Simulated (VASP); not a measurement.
# LaN (Pm-3m) in VASP: notebook

Runs on LaN. Level: r2SCAN. Tasks: single point.

Program: VASP 6.6.1. These are calculated values, not measurements. Logs are shortened: lines on timing, memory, paths and dates and some standing lists are left out, and cuts for length are marked.

## (1) The cell of the first run

Symmetry: Pm-3m, No. 221, cubic system. Conventional cell: a = 3.166 Å, b = 3.166 Å, c = 3.166 Å, α = 90.00°, β = 90.00°, γ = 90.00°. Within 3.6 Å of La (site symmetry m-3m) lie 8 N at 2.74 Å and 6 La at 3.17 Å. Within 3.6 Å of N (site symmetry m-3m) lie 8 La at 2.74 Å and 6 N at 3.17 Å.

## (2) Single point, r2SCAN

File POSCAR:

```
LaN
1.0
    3.1661152757      0.0000000000      0.0000000000
    0.0000000000      3.1661152757      0.0000000000
    0.0000000000      0.0000000000      3.1661152757
La N
1 1
Direct
    0.0000000000      0.0000000000      0.0000000000
    0.5000000000      0.5000000000      0.5000000000
```

File INCAR.step1:

```
ALGO = Normal
EDIFF = 1E-5
ENCUT = 660
GGA = PE
GGA_COMPAT = F
ISMEAR = -1
LASPH = T
LCHARG = F
LMAXMIX = 6
LREAL = F
LWAVE = T
NBANDS = 15
NELM = 200
PREC = Accurate
SIGMA = 0.02
```

File INCAR.step2:

```
ALGO = Normal
EDIFF = 1E-6
ENCUT = 660
GGA_COMPAT = F
ISIF = 2
ISMEAR = -1
ISTART = 1
LASPH = T
LCHARG = T
LELF = T
LMAXMIX = 6
LMIXTAU = T
LREAL = F
LVHAR = T
LWAVE = F
METAGGA = R2SCAN
NBANDS = 15
NELM = 200
PREC = Accurate
SIGMA = 0.02
```

File KPOINTS:

```
k-points
0
Gamma
  6 6 6
```

Potentials or basis: VASP PAW PBE potentials, release 64 (La, N).

Launch:

```console
$ cat potpaw_PBE.64/La/POTCAR potpaw_PBE.64/N/POTCAR > POTCAR
$ cp INCAR.step1 INCAR
$ mpirun -np 1 vasp_std > vasp.out
$ cp INCAR.step2 INCAR
$ mpirun -np 1 vasp_std > vasp.out
```

OUTCAR:

```text
EDIFF = 1E-6
   ENCUT = 660
   ISIF = 2
   ISMEAR = -1
   ISTART = 1
   LASPH = T
   LREAL = F
   METAGGA = R2SCAN
   NELM = 200
   PREC = Accurate

 ion  position               nearest neighbor table
   1  0.000  0.000  0.000-
   2  0.500  0.500  0.500-

  LATTYP: Found a simple cubic cell.
 ALAT       =     3.1661152757

  Lattice vectors:

 A1 = (   3.1661152757,   0.0000000000,   0.0000000000)
 A2 = (   0.0000000000,   3.1661152757,   0.0000000000)
 A3 = (   0.0000000000,   0.0000000000,   3.1661152757)

Analysis of symmetry for initial positions (statically):
=====================================================================
 Subroutine PRICEL returns:
 Original cell was already a primitive cell.

 Routine SETGRP: Setting up the symmetry group for a
 simple cubic supercell.

 Subroutine GETGRP returns: Found 48 space group operations
 (whereof 48 operations were pure point group operations)
 out of a pool of 48 trial point group operations.

The static configuration has the point symmetry O_h .

Analysis of symmetry for dynamics (positions and initial velocities):
=====================================================================
 Subroutine PRICEL returns:
 Original cell was already a primitive cell.

 Routine SETGRP: Setting up the symmetry group for a
 simple cubic supercell.

 Subroutine GETGRP returns: Found 48 space group operations
 (whereof 48 operations were pure point group operations)
 out of a pool of 48 trial point group operations.

The dynamic configuration has the point symmetry O_h .

 Subroutine INISYM returns: Found 48 space group operations
 (whereof 48 operations are pure point group operations),
 and found     1 'primitive' translations

----------------------------------------------------------------------------------------

                                     Primitive cell

  volume of cell :      31.7380

  direct lattice vectors                    reciprocal lattice vectors
     3.166115276  0.000000000  0.000000000     0.315844470  0.000000000  0.000000000
     0.000000000  3.166115276  0.000000000     0.000000000  0.315844470  0.000000000
     0.000000000  0.000000000  3.166115276     0.000000000  0.000000000  0.315844470

  length of vectors
     3.166115276  3.166115276  3.166115276     0.315844470  0.315844470  0.315844470

[... 75 lines left out ...]
   EDIFF  = 0.1E-05   stopping-criterion for ELM
   LREAL  =      F    real-space projection
[... 7 lines left out ...]
   TEBEG  =    0.0;   TEEND  =   0.0 temperature during run
   PSTRESS=    0.0 pullay stress
   NELECT =      16.0000    total number of electrons
   NUPDOWN=      -1.0000    fix difference up-down
   EMIN   =  10.00;   EMAX   =-10.00  energy-range for DOS
   EFERMI =   0.00;   METHOD = LEGACY
   ISMEAR =    -1;   SIGMA  =   0.02  broadening in eV -4-tet -1-fermi 0-gaus
   EFERMI_NEDOS =   21; number of points for ismear=-14 and -15
   IALGO  =     38    algorithm
   IMIX   =      4    mixing-type and parameters
     AMIX     =   0.40;   BMIX     =  1.00
     AMIX_MAG =   1.60;   BMIX_MAG =  1.00
  volume/ion in A,a.u.               =      15.87       107.09
  Fermi-wavevector in a.u.,A,eV,Ry     =   1.302931  2.462183 23.097649  1.697629
  Thomas-Fermi vector in A             =   2.433967
   LORBIT       =      0    0 simple, 1 ext, 2 COOP (PROOUT), +10 PAW based schemes
   METAGGA = R2SCAN    functional components
   LHFCALC =     F    Hartree Fock is set to
   AEXX    =    0.0000 exact exchange contribution
   IVDW    =     0    specifies the selected vdW correction
   LEPSILON=     F    determine dielectric tensor
   LRPA    =     F    only Hartree local field effects (RPA)
 non-spin polarized calculation
  energy-cutoff  :      660.00
  volume of cell :       31.74
 maximum number of plane-waves:      1233
 NGX is ok and might be reduce to    28
   NGX = 13   NGY = 13   NGZ = 13

 number of electron      15.9999999 magnetization

 Free energy of the ion-electron system (eV)
  ---------------------------------------------------
  ext. energy  EPLUGINS =         0.00000000
  ---------------------------------------------------
  free energy    TOTEN  =       -40.83089402 eV

  energy without entropy =      -40.82893120  energy(sigma->0) =      -40.82991261

 E-fermi :   9.9824     XC(G=0): -12.2462

 val. band max:        9.9710015287   @ k =   0.1667   0.0000   0.0000
 cond. band min:      10.2612575810   @ k =   0.0000   0.0000   0.0000
 fundamental gap:      0.2902560523
 Fermi energy:         9.9823592676

 k-point     1 :       0.0000    0.0000    0.0000
  band No.  band energies     occupation
      1     -23.3278      2.00000
      2      -5.1759      2.00000
      3      -5.1759      2.00000
      4      -5.1759      2.00000
      5      -3.1272      2.00000
      6       9.7553      1.99998
      7       9.7553      1.99998
      8      10.2613      0.00000
      9      10.2613      0.00000
     10      10.2613      0.00000
     11      13.6792      0.00000
     12      13.6792      0.00000
     13      13.6792      0.00000
     14      14.3130      0.00000
[... 329 lines left out ...]
      2      -6.9427      2.00000
      3      -6.9427      2.00000
      4      -6.9427      2.00000
      5      -2.1456      2.00000
      6       5.6859      2.00000
      7       5.6859      2.00000
      8       5.6859      2.00000
      9      13.7974      0.00000
     10      13.7974      0.00000
     11      13.7974      0.00000
     12      14.2407      0.00000
     13      14.3402      0.00000
     14      14.3402      0.00000
     15      14.3402      0.00000

------------------------ aborting loop because EDIFF is reached ----------------------------------------

  FORCE on cell =-STRESS in cart. coord.  units (eV):
  Direction    XX          YY          ZZ          XY          YZ          ZX
  --------------------------------------------------------------------------------------
  -------------------------------------------------------------------------------------
  Total       -0.0920799     -0.0920799     -0.0920799     -0.0000000      0.0000000     -0.0000000
  in kB       -4.6483125     -4.6483125     -4.6483125     -0.0000000      0.0000000     -0.0000000
  external PRESSURE =      -4.6483125 kB  Pullay stress =       0.0000000 kB

 VOLUME and BASIS-vectors are now :
 -----------------------------------------------------------------------------
  energy-cutoff  :      660.00
  volume of cell :       31.74
      direct lattice vectors                 reciprocal lattice vectors
     3.166115276  0.000000000  0.000000000     0.315844470  0.000000000  0.000000000
     0.000000000  3.166115276  0.000000000     0.000000000  0.315844470  0.000000000
     0.000000000  0.000000000  3.166115276     0.000000000  0.000000000  0.315844470

 POSITION                                       TOTAL-FORCE (eV/Angst)
 -----------------------------------------------------------------------------------
      0.00000      0.00000      0.00000         0.000000      0.000000      0.000000
      1.58306      1.58306      1.58306         0.000000      0.000000      0.000000
 -----------------------------------------------------------------------------------
    total drift:                               -0.000000     -0.000000     -0.000000

  FREE ENERGIE OF THE ION-ELECTRON SYSTEM (eV)
  ---------------------------------------------------
  free  energy   TOTEN  =       -40.8308940168 eV

  energy  without entropy=      -40.8289311993  energy(sigma->0) =      -40.82991261
```

OUTCAR.step1:

```text
EDIFF = 1E-5
   ENCUT = 660
   GGA = PE
   ISMEAR = -1
   LASPH = T
   LREAL = F
[... 572 lines left out ...]
 -----------------------------------------------------------------------------------
      0.00000      0.00000      0.00000         0.000000      0.000000      0.000000
      1.58306      1.58306      1.58306         0.000000      0.000000      0.000000
 -----------------------------------------------------------------------------------
    total drift:                                0.000000      0.000000      0.000000

  FREE ENERGIE OF THE ION-ELECTRON SYSTEM (eV)
  ---------------------------------------------------
  free  energy   TOTEN  =       -14.6765406524 eV

  energy  without entropy=      -14.6749516701  energy(sigma->0) =      -14.67574616
```

Run time: 61 s. Hardware: 1 thread of Intel Xeon Platinum 8259CL at 2.50GHz (Skylake/Cascade Lake), shared host; peak memory 0.18 GiB.

What came out:

```yaml
Free_energy: -40.8309 eV
Pressure: -0.5 GPa
Band_gap_on_the_k_mesh: zero (bands 8 and 9 overlap by 0.29 eV)
```

Levels at points of the mesh, in eV from the Fermi level:
| k point | band 4 | band 5 | band 6 | band 7 | band 8 | band 9 | band 10 | band 11 | band 12 | band 13 |
| --- | --- | --- | --- | --- | --- | --- | --- | --- | --- | --- |
| (0.00, 0.00, 0.00) | -15.16 | -13.11 | -0.23 | -0.23 | 0.28 | 0.28 | 0.28 | 3.70 | 3.70 | 3.70 |
| (0.50, 0.00, 0.00) | -14.78 | -11.11 | -3.25 | -1.00 | -1.00 | 0.89 | 2.90 | 3.41 | 3.83 | 3.83 |
| (0.50, 0.50, 0.00) | -14.49 | -12.94 | -0.96 | -0.96 | -0.13 | 2.09 | 3.32 | 3.71 | 3.71 | 4.20 |
| (0.50, 0.50, 0.50) | -16.93 | -12.13 | -4.30 | -4.30 | -4.30 | 3.82 | 3.82 | 3.82 | 4.26 | 4.36 |

Caveat: the PAW data sets were made with another functional, which shifts forces and pressure a little; spin-orbit coupling is left out, which moves the levels of the heavy elements.

## (3) Single point, r2SCAN (16.35 Å³/atom)

This run uses another cell than the first one, of 16.35 Å³/atom.

File POSCAR:

```
LaN
1.0
    3.1974649906      0.0000000000      0.0000000000
    0.0000000000      3.1974649906      0.0000000000
    0.0000000000      0.0000000000      3.1974649906
La N
1 1
Direct
    0.0000000000      0.0000000000      0.0000000000
    0.5000000000      0.5000000000      0.5000000000
```

File INCAR.step1:

```
PREC = Accurate
ENCUT = 660
ISMEAR = -1
SIGMA = 0.02
LREAL = False
LASPH = True
NELM = 200
NBANDS = 15
GGA = PE
ALGO = Normal
EDIFF = 1E-5
LWAVE = True
LCHARG = False
GGA_COMPAT = False
LMAXMIX = 6
```

File INCAR.step2:

```
PREC = Accurate
ENCUT = 660
EDIFF = 1E-6
ISMEAR = -1
SIGMA = 0.02
LREAL = False
LASPH = True
NELM = 200
ALGO = Normal
ISIF = 2
LWAVE = False
LCHARG = True
METAGGA = R2SCAN
LMIXTAU = True
LELF = True
LVHAR = True
NBANDS = 15
ISTART = 1
GGA_COMPAT = False
LMAXMIX = 6
```

File KPOINTS:

```
regular mesh
0
Gamma
  6 6 6
```

Potentials or basis: VASP PAW PBE potentials, release 64 (La, N).

Launch:

```console
$ cat potpaw_PBE.64/La/POTCAR potpaw_PBE.64/N/POTCAR > POTCAR
$ cp INCAR.step1 INCAR
$ mpirun -np 1 vasp_std > vasp.out
$ cp INCAR.step2 INCAR
$ mpirun -np 1 vasp_std > vasp.out
```

OUTCAR:

```text
PREC = Accurate
   ENCUT = 660
   EDIFF = 1E-6
   ISMEAR = -1
   LREAL = False
   LASPH = True
   NELM = 200
   ISIF = 2
   METAGGA = R2SCAN
   ISTART = 1

 ion  position               nearest neighbor table
   1  0.000  0.000  0.000-
   2  0.500  0.500  0.500-

  LATTYP: Found a simple cubic cell.
 ALAT       =     3.1974649906

  Lattice vectors:

 A1 = (   3.1974649906,   0.0000000000,   0.0000000000)
 A2 = (   0.0000000000,   3.1974649906,   0.0000000000)
 A3 = (   0.0000000000,   0.0000000000,   3.1974649906)

Analysis of symmetry for initial positions (statically):
=====================================================================
 Subroutine PRICEL returns:
 Original cell was already a primitive cell.

 Routine SETGRP: Setting up the symmetry group for a
 simple cubic supercell.

 Subroutine GETGRP returns: Found 48 space group operations
 (whereof 48 operations were pure point group operations)
 out of a pool of 48 trial point group operations.

The static configuration has the point symmetry O_h .

Analysis of symmetry for dynamics (positions and initial velocities):
=====================================================================
 Subroutine PRICEL returns:
 Original cell was already a primitive cell.

 Routine SETGRP: Setting up the symmetry group for a
 simple cubic supercell.

 Subroutine GETGRP returns: Found 48 space group operations
 (whereof 48 operations were pure point group operations)
 out of a pool of 48 trial point group operations.

The dynamic configuration has the point symmetry O_h .

 Subroutine INISYM returns: Found 48 space group operations
 (whereof 48 operations are pure point group operations),
 and found     1 'primitive' translations

----------------------------------------------------------------------------------------

[... 112 lines left out ...]
   METAGGA = R2SCAN    functional components
   LHFCALC =     F    Hartree Fock is set to
   AEXX    =    0.0000 exact exchange contribution
   IVDW    =     0    specifies the selected vdW correction
   LEPSILON=     F    determine dielectric tensor
   LRPA    =     F    only Hartree local field effects (RPA)
 non-spin polarized calculation
  energy-cutoff  :      660.00
  volume of cell :       32.69
 maximum number of plane-waves:      1328
 NGX is ok and might be reduce to    28
   NGX = 13   NGY = 13   NGZ = 13

 number of electron      16.0000000 magnetization

 Free energy of the ion-electron system (eV)
  ---------------------------------------------------
  ext. energy  EPLUGINS =         0.00000000
  ---------------------------------------------------
  free energy    TOTEN  =       -40.81746879 eV

  energy without entropy =      -40.81574492  energy(sigma->0) =      -40.81660685

 E-fermi :   9.6550     XC(G=0): -12.0819

 val. band max:        9.6194533971   @ k =   0.1667   0.0000   0.0000
 cond. band min:       9.6580742742   @ k =   0.1667   0.0000   0.0000
 fundamental gap:      0.0386208771
 Fermi energy:         9.6549678649

 k-point     1 :       0.0000    0.0000    0.0000
  band No.  band energies     occupation
      1     -23.7120      2.00000
      2      -5.6599      2.00000
      3      -5.6599      2.00000
      4      -5.6599      2.00000
      5      -3.4050      2.00000
      6       9.4498      1.99993
      7       9.4498      1.99993
      8       9.9046      0.00001
      9       9.9046      0.00001
     10       9.9046      0.00001
     11      13.2229      0.00000
     12      13.2229      0.00000
     13      13.2229      0.00000
     14      13.8204      0.00000
[... 329 lines left out ...]
      2      -7.3151      2.00000
      3      -7.3151      2.00000
      4      -7.3151      2.00000
      5      -2.4289      2.00000
      6       5.5001      2.00000
      7       5.5001      2.00000
      8       5.5001      2.00000
      9      13.3214      0.00000
     10      13.3214      0.00000
     11      13.3214      0.00000
     12      13.7410      0.00000
     13      13.8451      0.00000
     14      13.8451      0.00000
     15      13.8451      0.00000

------------------------ aborting loop because EDIFF is reached ----------------------------------------

  FORCE on cell =-STRESS in cart. coord.  units (eV):
  Direction    XX          YY          ZZ          XY          YZ          ZX
  --------------------------------------------------------------------------------------
  -------------------------------------------------------------------------------------
  Total       -0.8410802     -0.8410802     -0.8410802     -0.0000000     -0.0000000     -0.0000000
  in kB      -41.2221466    -41.2221466    -41.2221466     -0.0000000     -0.0000000     -0.0000000
  external PRESSURE =     -41.2221466 kB  Pullay stress =       0.0000000 kB

 VOLUME and BASIS-vectors are now :
 -----------------------------------------------------------------------------
  energy-cutoff  :      660.00
  volume of cell :       32.69
      direct lattice vectors                 reciprocal lattice vectors
     3.197464991  0.000000000  0.000000000     0.312747756  0.000000000  0.000000000
     0.000000000  3.197464991  0.000000000     0.000000000  0.312747756  0.000000000
     0.000000000  0.000000000  3.197464991     0.000000000  0.000000000  0.312747756

 POSITION                                       TOTAL-FORCE (eV/Angst)
 -----------------------------------------------------------------------------------
      0.00000      0.00000      0.00000         0.000000      0.000000      0.000000
      1.59873      1.59873      1.59873         0.000000      0.000000      0.000000
 -----------------------------------------------------------------------------------
    total drift:                               -0.000000     -0.000000     -0.000000

  FREE ENERGIE OF THE ION-ELECTRON SYSTEM (eV)
  ---------------------------------------------------
  free  energy   TOTEN  =       -40.8174687912 eV

  energy  without entropy=      -40.8157449154  energy(sigma->0) =      -40.81660685
```

OSZICAR.step1:

```text
N       E                     dE             d eps       ncg     rms          rms(c)
DAV:   1     0.135459064861E+03    0.13546E+03   -0.74027E+03   656   0.203E+03
DAV:   2     0.202463015370E+00   -0.13526E+03   -0.11646E+03   727   0.251E+02
DAV:   3    -0.159498995522E+02   -0.16152E+02   -0.15222E+02   843   0.113E+02
DAV:   4    -0.166023900961E+02   -0.65249E+00   -0.64800E+00  1016   0.194E+01
DAV:   5    -0.166335678732E+02   -0.31178E-01   -0.31156E-01   844   0.410E+00    0.816E+00
DAV:   6    -0.151419364589E+02    0.14916E+01   -0.21138E+01  1101   0.265E+01    0.601E+00
DAV:   7    -0.146884107496E+02    0.45353E+00   -0.31555E+00  1087   0.170E+01    0.209E+00
DAV:   8    -0.146651792588E+02    0.23231E-01   -0.16408E-01   889   0.361E+00    0.897E-01
DAV:   9    -0.146677690337E+02   -0.25898E-02   -0.35051E-02   905   0.153E+00    0.257E-01
DAV:  10    -0.146687192656E+02   -0.95023E-03   -0.85945E-03  1096   0.105E+00    0.135E-01
DAV:  11    -0.146685136348E+02    0.20563E-03   -0.63049E-04  1101   0.273E-01    0.601E-02
DAV:  12    -0.146684241142E+02    0.89521E-04   -0.80617E-04  1094   0.247E-01    0.249E-02
DAV:  13    -0.146684202282E+02    0.38860E-05   -0.23024E-05   568   0.387E-02
   1 F= -.14668420E+02 E0= -.14667590E+02  d E =-.166053E-02
```

Wall time 64 s (1 thread of Intel Xeon Platinum 8259CL at 2.50GHz (Skylake/Cascade Lake), shared host); peak memory 0.18 GiB.

Results:

```yaml
Free_energy: -40.8175 eV
Pressure: -4.1 GPa
Band_gap_on_the_k_mesh: zero (bands 8 and 9 overlap by 0.25 eV)
```

Caveat: the cell stands under tension; the PAW data sets were made with another functional, which shifts forces and pressure a little; spin-orbit coupling is left out, which moves the levels of the heavy elements.
